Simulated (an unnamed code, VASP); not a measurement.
# MoS2 (2H-MoS2 monolayer) in two plane-wave programs, part 2 of 2

Aim: how closely do two programs agree when they are given the same cell, functional and k mesh? Of the first pair: The structure shown is the start of the unnamed-code relaxation below; VASP solves that cell, so the two are compared at the walk's first step.

VASP 6.6.1 and the unnamed code.

So far: The starting structure; the unnamed code: relaxation, PBE with D3(BJ); VASP: single point, PBE with D3(BJ), start cell, pair 1.

## 3. VASP: single point, PBE with D3(BJ), start cell, pair 1 (continued)

Level of this step: PBE with D3(BJ), no spin polarisation; plane waves and PAW (S, Mo_sv) (VASP).

Numbers of over 12 decimals in the logs are rounded to 6 here.

From OUTCAR (step 3):

```text
ion  position               nearest neighbor table
   1  0.333  0.667  0.297-   3 2.46   3 2.46   3 2.46
   2  0.333  0.667  0.404-   3 2.46   3 2.46   3 2.46
   3  0.000  0.000  0.351-   1 2.46   1 2.46   2 2.46   2 2.46   1 2.46   2 2.46

  LATTYP: Found a hexagonal cell.
 ALAT       =     3.1800000000
 C/A-ratio  =     9.5362248428

 Subroutine GETGRP returns: Found 12 space group operations
 (whereof  6 operations were pure point group operations)

The static configuration has the point symmetry C_3v.
 The point group associated with its full space group is D_3h.

 Found     19 irreducible k-points:

   k-points           NKPTS =     19   k-points in BZ     NKDIM =     19   number of bands    NBANDS=     19

   dimension x,y,z NGX =    24 NGY =   24 NGZ =  200
   dimension x,y,z NGXF=    48 NGYF=   48 NGZF=  400

   ENCUT  =  400.0 eV  29.40 Ry    5.42 a.u.   5.19  5.19 49.45*2*pi/ulx,y,z

   NELECT =      26.0000    total number of electrons

 k-points in reciprocal lattice and weights: Automatic mesh
   0.00000000  0.00000000  0.00000000       0.007
   0.08333333  0.00000000  0.00000000       0.042
   0.16666667 -0.00000000  0.00000000       0.042
   0.25000000  0.00000000  0.00000000       0.042
   0.33333333  0.00000000  0.00000000       0.042
   0.41666667 -0.00000000  0.00000000       0.042
   0.50000000  0.00000000  0.00000000       0.021
   0.08333333  0.08333333  0.00000000       0.042
   0.16666667  0.08333333  0.00000000       0.083
[...]
0.33333333  0.25000000  0.00000000       0.083
   0.33333333  0.33333333  0.00000000       0.014

 dipolmoment           0.000000      0.000000      0.000002 electrons x Angstroem

 average (electrostatic) potential at core
       1 -94.5697       2 -94.5697       3 -84.9764

 E-fermi :  -2.4486

 k-point     1 :       0.0000    0.0000    0.0000
  band No.  band energies     occupation
    ...
      9      -5.5324      2.00000
     10      -5.2499      2.00000
     11      -4.5090      2.00000
     12      -4.5090      2.00000
     13      -3.5477      2.00000
     14      -0.5759      0.00000
     15      -0.5759      0.00000
     16      -0.4867      0.00000
     17      -0.4867      0.00000
     18       2.0167      0.00000
    ...

 k-point     2 :       0.0833    0.0000    0.0000
  band No.  band energies     occupation
    ...
      9      -5.5520      2.00000
     10      -5.4291      2.00000
     11      -4.6719      2.00000
     12      -4.3849      2.00000
     13      -3.5773      2.00000
     14      -0.7736      0.00000
     15      -0.7175      0.00000
     16      -0.5919      0.00000
     17      -0.4156      0.00000
     18       2.2039      0.00000
    ...

 k-point     3 :       0.1667   -0.0000    0.0000
  band No.  band energies     occupation
    ...
      9      -6.1120      2.00000
     10      -5.1437      2.00000
     11      -5.0548      2.00000
     12      -4.4324      2.00000
     13      -3.7426      2.00000
     14      -1.2284      0.00000
     15      -0.8324      0.00000
     16      -0.7913      0.00000
     17      -0.0570      0.00000
     18       2.6282      0.00000
    ...

 Edisp (eV)   -0.92813

  Total      -2.12475    -2.12475    -4.18595     0.00000     0.00000    -0.00000
  in kB     -12.81827   -12.81827   -25.25316     0.00000     0.00000    -0.00000
  external pressure =      -16.96 kB  Pullay stress =        0.00 kB

  energy-cutoff  :      400.00
  volume of cell :      265.58
      direct lattice vectors                 reciprocal lattice vectors
     3.180000000  0.000000000  0.000000000     0.314465409  0.181556674  0.000000000
    -1.590000000  2.753961000  0.000000000     0.000000000  0.363113348  0.000000000
     0.000000000  0.000000000 30.325195000     0.000000000  0.000000000  0.032975880

 POSITION                                       TOTAL-FORCE (eV/Angst)
 -----------------------------------------------------------------------------------
     -0.00000      1.83597      9.00000        -0.000000      0.000000      1.245114
     -0.00000      1.83597     12.26260        -0.000000      0.000000     -1.245114
      0.00000      0.00000     10.63130         0.000000     -0.000000      0.000000
 -----------------------------------------------------------------------------------
    total drift:                                0.000000      0.000002      0.000007

  FREE ENERGIE OF THE ION-ELECTRON SYSTEM (eV)
  ---------------------------------------------------
  free  energy   TOTEN  =       -22.6977443658 eV

  energy  without entropy=      -22.6977443597  energy(sigma->0) =      -22.69774436

 vacuum level on the upper side and lower side of the slab         2.565         2.565

 total charge
# of ion       s       p       d       tot
------------------------------------------
    1        1.365   2.308   0.000   3.673
    2        1.365   2.308   0.000   3.673
    3        2.275   6.199   3.858  12.332
--------------------------------------------------
tot          5.005  10.816   3.858  19.679

[... 3 further parts left out ...]
```

## 4. Comparison

Known differences besides the potentials themselves: the unnamed code cuts the interaction across the vacuum, VASP repeats the sheet with a dipole correction (LDIPOL); the cutoff is 420 eV in the unnamed code and 400 eV in VASP. Total energies have different zeros and are not compared.

Forces (eV/Å; atoms numbered as in POSCAR):

```
atom       unnamed x, y, z          VASP x, y, z
  S1   0.000, 0.000, 1.241   0.000, 0.000, 1.245
  S2  0.000, 0.000, -1.241  0.000, 0.000, -1.245
 Mo3   0.000, 0.000, 0.000   0.000, 0.000, 0.000
```

The forces differ by 1.9 meV/Å r.m.s., which is 0.3 % of the r.m.s. force of 0.587 eV/Å (both taken over all components). Where the cell holds vacuum, a pressure given here is an average over it and none of the material.

## 5. The unnamed code: relaxation, PBE with D3(BJ)

This run makes the geometry at which the two programs are then compared.

The structure compared here is the end of the unnamed-code relaxation.

This is the run of step 2 again, met here at its other cell.

## 6. VASP: single point, PBE with D3(BJ), relaxed cell, pair 2

The same cell, functional, mesh and smearing now go to VASP, with its own data sets.

INCAR

```
SYSTEM = MoS2
PREC = Accurate
ENCUT = 400
EDIFF = 1E-06
NELM = 120
ISMEAR = -1
SIGMA = 0.05
LREAL = .FALSE.
ALGO = Normal
GGA = PE
IVDW = 12
NBANDS = 19
LASPH = .TRUE.
LORBIT = 11
LWAVE = .FALSE.
LCHARG = .FALSE.
ISIF = 2
LDIPOL = .TRUE.
IDIPOL = 3
DIPOL = 0.5 0.5 0.351
LVHAR = .TRUE.
GGA_COMPAT = .FALSE.
EFERMI = MIDGAP
NELMDL = -8
```

POSCAR

```
MoS2
1.0
    3.1539532935      0.0000000000      0.0000000000
   -1.5769766467      2.7314036745      0.0000000000
    0.0000000000      0.0000000000     30.3251954746
S Mo
2 1
Direct
    0.3333333333      0.6666666667      0.2988878992
    0.3333333333      0.6666666667      0.4022649674
    0.0000000000      0.0000000000      0.3505764333
```

KPOINTS

```
Automatic mesh
0
Gamma
12 12 1
0 0 0
```

PAW data sets: S and Mo_sv (PBE family, release 64).

Command:

```
$ mpirun -np 1 vasp_std
```

Log:

```text
[... set-up lines as in an earlier step ...]
 entering main loop
       N       E                     dE             d eps       ncg     rms          rms(c)
DAV:   1     0.131876368546E+03    0.13188E+03   -0.11788E+04  1026   0.839E+02
DAV:   2    -0.114176354183E+02   -0.14329E+03   -0.13967E+03  1051   0.196E+02
DAV:   3    -0.231818801230E+02   -0.11764E+02   -0.11721E+02   979   0.531E+01
DAV:   4    -0.233169985924E+02   -0.13512E+00   -0.13475E+00   985   0.652E+00
[...]
DAV:  23    -0.218403718804E+02   -0.50121E-05   -0.15885E-07   631   0.137E-03    0.485E-04
DAV:  24    -0.218403756508E+02   -0.37704E-05   -0.11660E-07   652   0.911E-04    0.201E-04
DAV:  25    -0.218403760869E+02   -0.43605E-06   -0.15415E-09   514   0.249E-04
   1 F= -.22797847E+02 E0= -.22797847E+02  d E =-.136943E-08
```

Hardware: 1 MPI rank of Intel Xeon Platinum 8488C (Sapphire Rapids), shared host.

From OUTCAR (step 6):

```text
 Edisp (eV)   -0.95747

  Total      -0.12861    -0.12861    -0.15406    -0.00000     0.00000     0.00000
  in kB      -0.78873    -0.78873    -0.94481    -0.00000     0.00000     0.00000
  external pressure =       -0.84 kB  Pullay stress =        0.00 kB

 POSITION                                       TOTAL-FORCE (eV/Angst)
 -----------------------------------------------------------------------------------
     -0.00000      1.82094      9.06383         0.000000     -0.000000      0.008971
     -0.00000      1.82094     12.19876         0.000000      0.000000     -0.008971
      0.00000      0.00000     10.63130        -0.000000      0.000000      0.000000
 -----------------------------------------------------------------------------------
    total drift:                                0.000000      0.000000      0.000071

  FREE ENERGIE OF THE ION-ELECTRON SYSTEM (eV)
  ---------------------------------------------------
  free  energy   TOTEN  =       -22.7978465933 eV

  energy  without entropy=      -22.7978465919  energy(sigma->0) =      -22.79784659

[... 1 part as in an earlier step ...]

[... 2 further parts left out ...]
[key lines of the parts left out:]
E-fermi :  -2.3940
```

## 7. Differences

Both answers:

```
              quantity  unnamed  VASP  difference
gap on the k mesh (eV)   1.777  1.781      -0.004
```

The largest component of a force difference here is 9 meV/Å. A gap on the mesh is an upper bound, since the band edges may lie between its points. Where the cell holds vacuum, a pressure given here is an average over it and none of the material.

## 8. Summary of results

* r.m.s. force difference (single point, PBE with D3(BJ), start cell, pair 1): 0.33 % of the r.m.s. force
* difference in gap on the k mesh (single point, PBE with D3(BJ), relaxed cell, pair 2): -0.0042 eV

In words: The r.m.s. force difference is 0.33 % of the r.m.s. force (single point, PBE with D3(BJ), start cell, pair 1), within the 3 % picked in this series as the mark of a large difference. Such differences can come from data sets, numerical settings and the points named under the comparisons, not from the functional's error against experiment.

[Lines on the potential files, build, host, timing and source positions are cut from VASP's logs without a mark.]

[Logs are printed without paths, hosts, clocks, repeated set-up lines and the standing remarks that a program may print on its own settings, such as how far it seeks lower states.]

[Hosts, paths, dates, database ids (printed as entryN), source tags and the programs' standing remarks are cut or masked in the printed files.]

[VASP runs that did not converge can be left out without a line of their own.]
